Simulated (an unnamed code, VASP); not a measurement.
## Two plane-wave programs on Hf3WSe2 (an interface model)

```
CELL_PARAMETERS angstrom
3.24044 0.00000 0.00000
-1.62022 2.80630 0.00000
0.00000 0.00000 25.19026
ATOMIC_POSITIONS crystal
Hf 0.66667 0.33333 0.27789
Hf 0.33333 0.66667 0.36944
Hf 0.66667 0.33333 0.46540
Se 0.33333 0.66667 0.54527
Se 0.33333 0.66667 0.68187
W 0.66667 0.33333 0.61525
```

The cell was built by a generator and needn't be a form met in nature.

Alike in both runs: functional PBEsol; dispersion D3(BJ); k mesh 8 × 8 × 1; occupations methfessel-paxton of order 1, width 0.1 eV; no spin polarisation.

The unnamed code relaxed the structure, and its values are those at the end. VASP's run is a single point on that final structure, the one shown.

|  | VASP | unnamed code |
| --- | --- | --- |
| version | VASP 6.6.1 | unnamed code |
| potentials or method | VASP PAW PBE potentials, release 64 (Hf_pv, Se, W_sv) | scalar-relativistic, plane waves, PAW |
| plane-wave cutoff (eV) | 520 | 420 |
| valence electrons in the cell | 56 | 124 |

The unnamed code gave:

* gap on the k mesh at the Fermi level (eV): none
* rms of the force components (eV/Å): 0.012

Problem. Which values does VASP return?

Solution. gap on the k mesh at the Fermi level (eV): none; rms of the force components (eV/Å): 0.028.

A gap of «none» marks a metal or a gap that the smearing closes. With one functional, cell and mesh, what is left measures potentials, basis and numerics. The two sets of potentials don't hold the same shells in valence. The unnamed code warned: «pseudo_functional_mismatch».

Caveats: the PAW data sets were made with another functional, which shifts forces and pressure a little (VASP). Spin-orbit coupling is left out, which matters for the levels of Hf, W.

Run times:

- unnamed code: 34 s of wall time on 4 threads of an Arm Neoverse V2, started by `dft run input.yaml --threads 4 --pin off --max-ram 10240MiB --backend cpu --events-out ev --progress --plain --runs-dir out`.

Each time is that of a single run on a shared host, so it is rough. The unnamed code's time covers its whole relaxation, of 8 steps. The unnamed code was a development build. These times show the scale of the cost.
